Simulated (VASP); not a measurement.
Given:

```yaml
crystal:
  lattice:
    - [2.16691, -3.74072, 0.00000]
    - [2.16691, 3.74072, 0.00000]
    - [0.00000, 0.00000, 7.18797]
  atoms:
    - { symbol: Cd, position: [0.66667, 0.33333, 0.50000] }
    - { symbol: Cd, position: [0.33333, 0.66667, 0.00000] }
    - { symbol: Se, position: [0.66667, 0.33333, 0.87600] }
    - { symbol: Se, position: [0.34235, 0.67568, 0.37600] }
```

Computed with PBE GGA, VASP's PBE PAW potentials (set 64) (plane waves; VASP). Numerical set-up: 400 eV cut-off, 5×5×3 Γ-centred mesh, Gaussian smearing of 0.050 eV, potentials Cd Se.

Task: Give the stress tensor in GPa (positive for a compressed cell).

Result: 
```
 1.38   0.34   0.20
 0.34   1.59   0.01
 0.20   0.01  -0.09
```
The pressure is its mean diagonal, 0.96 GPa.

The compound is CdSe in the wurtzite structure. The cell was not relaxed at this level, atoms are displaced from their ideal sites.
